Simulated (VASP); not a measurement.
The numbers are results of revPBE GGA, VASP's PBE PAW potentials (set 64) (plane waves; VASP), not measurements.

VASP input:

### INCAR
```
SYSTEM  =  Tc
PREC  =  Accurate; ENCUT  =  300; LREAL  =  .FALSE.
LASPH  =  .TRUE.
EDIFF  =  1E-6; NELM  =  100; ALGO  =  Normal
LMAXMIX  =  4
ISMEAR  =  0; SIGMA  =  0.1
GGA  =  RE
ISIF  =  2
LWAVE  =  .FALSE.; LCHARG  =  .FALSE.
```

File KPOINTS:
```
Regular mesh
0
gamma
12 12 7
```

### POSCAR
```
Tc
1.0
  2.7365800000   0.0000000000   0.0000000000
 -1.3682900000   2.3699480000   0.0000000000
  0.0000000000   0.0000000000   4.3949000000
Tc
2
Cart
 -0.0455462692   1.5334203446   1.1083058820
  1.4138362692   0.8365276554   3.2865941180
```

POTCAR, in this order: Tc_pv (PBE.64 set). Program: vasp_std.

The run wrote:

OUTCAR:
```
 ion  position               nearest neighbor table
   1  0.307  0.647  0.252-   2 2.62   2 2.65   2 2.71   2 2.74   2 2.75   2 2.78
   2  0.693  0.353  0.748-   1 2.62   1 2.65   1 2.71   1 2.74   1 2.75   1 2.78
  LATTYP: Found a hexagonal cell.
 ALAT       =     2.7365800000
 C/A-ratio  =     1.6059826499
 Subroutine PRICEL returns:
 Original cell was already a primitive cell.
 Subroutine GETGRP returns: Found  2 space group operations
The static configuration has the point symmetry S_2 .
The dynamic configuration has the point symmetry S_2 .
 Subroutine INISYM returns: Found  2 space group operations
 Subroutine IBZKPT returns following result:
 Found    506 irreducible k-points:

 Following reciprocal coordinates:
            Coordinates               Weight
  0.000000  0.000000  0.000000      1.000000
  0.083333 -0.000000  0.000000      2.000000
  0.000000  0.083333  0.000000      2.000000
 -0.083333  0.083333  0.000000      2.000000
  0.166667 -0.000000  0.000000      2.000000
  0.000000  0.166667  0.000000      2.000000
 -0.166667  0.166667  0.000000      2.000000
  0.250000 -0.000000  0.000000      2.000000
  0.000000  0.250000  0.000000      2.000000
 -0.250000  0.250000  0.000000      2.000000
  0.333333 -0.000000  0.000000      2.000000
  0.000000  0.333333  0.000000      2.000000
 -0.333333  0.333333  0.000000      2.000000
  0.416667  0.000000  0.000000      2.000000
  0.000000  0.416667  0.000000      2.000000
 -0.416667  0.416667  0.000000      2.000000
  0.500000 -0.000000  0.000000      1.000000
  0.000000  0.500000  0.000000      1.000000
  0.500000  0.500000  0.000000      1.000000
  0.083333  0.083333  0.000000      2.000000
 -0.083333  0.166667  0.000000      2.000000
 -0.166667  0.083333  0.000000      2.000000
  0.166667  0.083333  0.000000      2.000000
...
```

File OSZICAR:
```
       N       E                     dE             d eps       ncg     rms          rms(c)
DAV:   1     0.222337036810E+03    0.22234E+03   -0.12979E+04 18968   0.106E+03
DAV:   2    -0.159344128222E+02   -0.23827E+03   -0.23582E+03 19392   0.364E+02
DAV:   3    -0.209946513602E+02   -0.50602E+01   -0.49534E+01 20216   0.625E+01
DAV:   4    -0.210418598438E+02   -0.47208E-01   -0.46880E-01 19479   0.551E+00
DAV:   5    -0.210422333057E+02   -0.37346E-03   -0.37340E-03 19041   0.465E-01    0.231E+01
DAV:   6    -0.198536878815E+02    0.11885E+01   -0.28387E+00 17975   0.168E+01    0.742E+00
DAV:   7    -0.197059763696E+02    0.14771E+00   -0.57345E-01 19465   0.684E+00    0.901E-01
DAV:   8    -0.196969553765E+02    0.90210E-02   -0.10145E-02 17830   0.106E+00    0.204E-01
DAV:   9    -0.196970174730E+02   -0.62097E-04   -0.28963E-04 20299   0.126E-01    0.206E-02
DAV:  10    -0.196970102119E+02    0.72611E-05   -0.12599E-05 18082   0.305E-02    0.779E-03
DAV:  11    -0.196970081044E+02    0.21075E-05   -0.65977E-07  9103   0.889E-03    0.209E-03
DAV:  12    -0.196970065499E+02    0.15545E-05   -0.99239E-08  8723   0.314E-03    0.230E-04
DAV:  13    -0.196970064801E+02    0.69843E-07   -0.17218E-08  8667   0.114E-03
   1 F= -.19697006E+02 E0= -.19692297E+02  d E =-.941946E-02
```

File OUTCAR:
```
------------------------ aborting loop because EDIFF is reached ----------------------------------------
  FORCE on cell =-STRESS in cart. coord.  units (eV):
  Direction    XX          YY          ZZ          XY          YZ          ZX
  --------------------------------------------------------------------------------------
  Total        1.3464253      0.7226771      0.8846439      0.2636942     -0.0765345     -0.0819208
  in kB       75.6827441     40.6217771     49.7259515     14.8222853     -4.3020172     -4.6047772
  external PRESSURE =      55.3434909 kB  Pullay stress =       0.0000000 kB
  volume of cell :       28.50
      direct lattice vectors                 reciprocal lattice vectors
     2.736580000  0.000000000  0.000000000     0.365419611  0.210975093  0.000000000
    -1.368290000  2.369948000  0.000000000     0.000000000  0.421950186  0.000000000
     0.000000000  0.000000000  4.394900000     0.000000000  0.000000000  0.227536463
 POSITION                                       TOTAL-FORCE (eV/Angst)
 -----------------------------------------------------------------------------------
     -0.04555      1.53342      1.10831         0.256127      0.291541     -0.019285
      1.41384      0.83653      3.28659        -0.256127     -0.291541      0.019285
 -----------------------------------------------------------------------------------
    total drift:                               -0.000000      0.000000     -0.000000
  FREE ENERGIE OF THE ION-ELECTRON SYSTEM (eV)
  ---------------------------------------------------
  free  energy   TOTEN  =       -19.6970064801 eV

  energy  without entropy=      -19.6875870212  energy(sigma->0) =      -19.69229675
```
(Selected blocks of OUTCAR.)

At this cut-off the stress carries a Pulay error, which pulls relaxed volumes low.

The structure comes from a computed database's Tc entry; how it stands against other phases isn't given here. The cell was not relaxed at this level, atoms are displaced from their ideal sites.
